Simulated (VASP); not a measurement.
These are modified Becke-Johnson potential (mBJ) with spin-orbit coupling, VASP's PBE PAW potentials (set 64) (plane waves; VASP) values and carry that method's errors.

Input for VASP

**INCAR**
```
! general
SYSTEM    =BAs
PREC      =Accurate
ENCUT     =520   ! plane-wave cut-off (eV)
LREAL     =.False.
LASPH     =.True.   ! aspherical one-centre terms

! electronic loop
EDIFF     =1E-6   ! SCF stop (eV)
NELM      =200
ALGO      =Normal
LMAXMIX   =4
LMIXTAU   =.True.

! smearing
ISMEAR    =0   ! Gaussian
SIGMA     =0.05   ! width (eV)

! functional
METAGGA   =MBJ
GGA_COMPAT=.False.

! spin
MAGMOM    =0 0 0 0 0 0 0 0 0 0 0 0
LSORBIT   =.True.

! ions
ISIF      =0

! output
LWAVE     =.False.
LCHARG    =.False.
LORBIT    =11   ! lm-projected
```

### KPOINTS_OPT
```
k-points along high-symmetry lines
15
Line-mode
Reciprocal
  0.000000   0.000000   0.000000 ! GAMMA
  0.500000   0.500000   0.000000 ! S

  0.000000   0.000000   0.000000 ! GAMMA
  0.000000   0.000000   0.500000 ! Z

  0.000000   0.000000   0.000000 ! GAMMA
  0.500000   0.000000   0.000000 ! X

  0.000000   0.000000   0.000000 ! GAMMA
  0.000000   0.500000   0.000000 ! Y

  0.000000   0.000000   0.000000 ! GAMMA
  0.500000   0.000000   0.500000 ! U

  0.000000   0.000000   0.000000 ! GAMMA
  0.000000   0.500000   0.500000 ! T

  0.500000   0.500000   0.000000 ! S
  0.500000   0.500000   0.500000 ! R

  0.000000   0.000000   0.500000 ! Z
  0.500000   0.500000   0.500000 ! R
```

### KPOINTS
```
kpoints
0
Gamma
5 7 7
0 0 0
```

POSCAR:
```
BAs
1.0
  4.8685864434   0.0000000000   0.0000000000
  0.0000000000   3.4482526442   0.0000000000
  0.0000000000   0.0000000000   3.3612372845
B As
2 2
Cartesian
  4.8636263319   0.0000000000   0.0000000000
  2.4293331102   1.7241263221   1.6806186423
  1.2221067223   0.0000000000   1.6806186423
  3.6563999440   1.7241263221   0.0000000000
```

POTCAR, in this order: B As (PBE.64 set). Program: vasp_ncl.

What VASP printed:

### OSZICAR
```
       N       E                     dE             d eps       ncg     rms          rms(c)
DAV:   1     0.299124634817E+03    0.29912E+03   -0.67894E+03  3840   0.117E+03
DAV:   2     0.230123851176E+03   -0.69001E+02   -0.64385E+02  5264   0.183E+02
DAV:   3     0.226681423610E+03   -0.34424E+01   -0.34114E+01  5056   0.408E+01
DAV:   4     0.226645545683E+03   -0.35878E-01   -0.35823E-01  4816   0.433E+00
DAV:   5     0.226644835373E+03   -0.71031E-03   -0.71001E-03  4944   0.470E-01    0.105E+01
DAV:   6     0.228666687797E+03    0.20219E+01   -0.18013E+01  4520   0.262E+01    0.575E+00
DAV:   7     0.228559270937E+03   -0.10742E+00   -0.25246E+01  4344   0.317E+01    0.348E+00
DAV:   8     0.229766245432E+03    0.12070E+01   -0.96209E-01  4720   0.658E+00    0.256E+00
DAV:   9     0.231583547465E+03    0.18173E+01   -0.63325E+00  4288   0.150E+01    0.145E+00
DAV:  10     0.231585308343E+03    0.17609E-02   -0.30686E+00  3920   0.118E+01    0.126E+00
DAV:  11     0.232170582121E+03    0.58527E+00   -0.28992E-01  4128   0.368E+00    0.934E-01
DAV:  12     0.231987405501E+03   -0.18318E+00   -0.12512E-01  4024   0.289E+00    0.842E-01
DAV:  13     0.232220477631E+03    0.23307E+00   -0.26477E-02  4632   0.144E+00    0.169E-01
DAV:  14     0.232241780337E+03    0.21303E-01   -0.16501E-02  4368   0.109E+00    0.173E-01
DAV:  15     0.232231722773E+03   -0.10058E-01   -0.21732E-03  4584   0.385E-01    0.671E-02
DAV:  16     0.232251844113E+03    0.20121E-01   -0.67814E-04  4304   0.187E-01    0.806E-02
DAV:  17     0.232267210323E+03    0.15366E-01   -0.71882E-04  4312   0.176E-01    0.399E-02
DAV:  18     0.232273851119E+03    0.66408E-02   -0.78825E-05  4776   0.710E-02    0.515E-02
DAV:  19     0.232277629451E+03    0.37783E-02   -0.21178E-05  4552   0.367E-02    0.377E-02
DAV:  20     0.232277955409E+03    0.32596E-03   -0.25139E-05  4368   0.361E-02    0.714E-03
DAV:  21     0.232277035051E+03   -0.92036E-03   -0.20090E-05  4664   0.368E-02    0.372E-03
DAV:  22     0.232276451926E+03   -0.58312E-03   -0.84288E-07  3184   0.788E-03    0.306E-03
DAV:  23     0.232276331885E+03   -0.12004E-03   -0.19679E-06  4048   0.903E-03    0.846E-04
DAV:  24     0.232276370581E+03    0.38696E-04   -0.55970E-07  2824   0.494E-03    0.405E-04
DAV:  25     0.232276409222E+03    0.38641E-04   -0.30259E-08  2264   0.145E-03    0.714E-04
DAV:  26     0.232276260764E+03   -0.14846E-03   -0.28331E-08  2272   0.110E-03    0.115E-04
DAV:  27     0.232276295226E+03    0.34462E-04   -0.11615E-08  2168   0.969E-04    0.126E-04
DAV:  28     0.232276285426E+03   -0.97993E-05   -0.21614E-09  2128   0.352E-04    0.986E-05
DAV:  29     0.232276273965E+03   -0.11461E-04   -0.30249E-10  2120   0.127E-04    0.664E-05
DAV:  30     0.232276285081E+03    0.11115E-04   -0.11860E-10  2088   0.902E-05    0.336E-05
DAV:  31     0.232276284872E+03   -0.20869E-06   -0.11263E-10  2088   0.901E-05
   1 F= 0.23227628E+03 E0= 0.23227628E+03  d E =-.971458E-13  mag=     0.0000    -0.0000     0.0000
       N       E                     dE             ncg
       N       E                     dE             ncg
```

### OUTCAR
```
------------------------ aborting loop because EDIFF is reached ----------------------------------------
  volume of cell :       56.43
      direct lattice vectors                 reciprocal lattice vectors
     4.868586443  0.000000000  0.000000000     0.205398428  0.000000000  0.000000000
     0.000000000  3.448252644  0.000000000     0.000000000  0.290001953  0.000000000
     0.000000000  0.000000000  3.361237285     0.000000000  0.000000000  0.297509493
  FREE ENERGIE OF THE ION-ELECTRON SYSTEM (eV)
  ---------------------------------------------------
  free  energy   TOTEN  =       232.2762848720 eV

  energy  without entropy=      232.2762848720  energy(sigma->0) =      232.27628487

     CMBJ =    1.0000

     CMBJA=   -0.0120

     CMBJB=    1.0230

     CMBJE=    0.5000

    CMBJ =    1.2115

 total charge

# of ion       s       p       d       tot
------------------------------------------
    1        0.661   1.115   0.000   1.776
    2        0.661   1.115   0.000   1.776
    3        1.197   1.679   0.095   2.971
    4        1.197   1.679   0.095   2.971
--------------------------------------------------
tot          3.716   5.588   0.189   9.494

 magnetization (x)

# of ion       s       p       d       tot
------------------------------------------
    1       -0.000   0.000   0.000  -0.000
    2        0.000   0.000   0.000   0.000
    3       -0.000   0.000   0.000  -0.000
    4       -0.000   0.000   0.000  -0.000
--------------------------------------------------
tot         -0.000   0.000   0.000  -0.000

 magnetization (y)

# of ion       s       p       d       tot
------------------------------------------
    1       -0.000   0.000   0.000  -0.000
    2       -0.000   0.000   0.000  -0.000
    3        0.000   0.000   0.000   0.000
    4        0.000   0.000   0.000   0.000
--------------------------------------------------
tot         -0.000   0.000   0.000  -0.000

 magnetization (z)

# of ion       s       p       d       tot
------------------------------------------
    1        0.000  -0.000   0.000  -0.000
    2        0.000  -0.000   0.000  -0.000
    3        0.000   0.000  -0.000   0.000
    4        0.000   0.000  -0.000   0.000
--------------------------------------------------
tot          0.000  -0.000  -0.000  -0.000

 Ion:    1  E_soc:     -0.0000078

 Ion:    2  E_soc:     -0.0000078

 Ion:    3  E_soc:     -0.0198810

 Ion:    4  E_soc:     -0.0198810
```
(Selected blocks of OUTCAR.)

**OUTCAR**
```
 val. band max:        5.6888202923   @ k =   0.0000   0.0000   0.0000

 cond. band min:       7.3007329243   @ k =   0.0000   0.4286   0.4286


 Fermi energy:         5.9173657360

 k-point     1 :       0.0000    0.0000    0.0000
  band No.  band energies     occupation
      1      -9.4198      1.00000
      2      -9.4198      1.00000
      3      -5.3964      1.00000
      4      -5.3964      1.00000
      5      -2.8965      1.00000
      6      -2.8965      1.00000
      7       1.6061      1.00000
      8       1.6061      1.00000
      9       1.9994      1.00000
     10       1.9994      1.00000
     11       5.3486      1.00000
     12       5.3486      1.00000
     13       5.5165      1.00000
     14       5.5165      1.00000
     15       5.6888      1.00000
     16       5.6888      1.00000
     17       7.4274      0.00000
     18       7.4274      0.00000
     19       7.9699      0.00000
     20       7.9699      0.00000
     21       9.0352      0.00000
     22       9.0352      0.00000
     23       9.2605      0.00000
     24       9.2605      0.00000

 k-point     2 :       0.2000    0.0000    0.0000
  band No.  band energies     occupation
      1      -9.2104      1.00000
      2      -9.2104      1.00000
      3      -6.3069      1.00000
      4      -6.3069      1.00000
      5      -1.7184      1.00000
      6      -1.7184      1.00000
      7       1.8220      1.00000
      8       1.8220      1.00000
      9       2.2108      1.00000
     10       2.2108      1.00000
     11       4.4378      1.00000
     12       4.4378      1.00000
     13       4.7082      1.00000
     14       4.7082      1.00000
     15       4.9828      1.00000
     16       4.9828      1.00000
     17       7.3662      0.00000
     18       7.3662      0.00000
     19       8.5657      0.00000
     20       8.5657      0.00000
     21       8.8700      0.00000
     22       8.8700      0.00000
     23      10.0861      0.00000
     24      10.0861      0.00000
...
```

mBJ is a potential without an energy functional, so only the levels count.

The compound is BAs in the zinc blende structure. This cell is a film held at an in-plane strain of +2 % and +2 %.
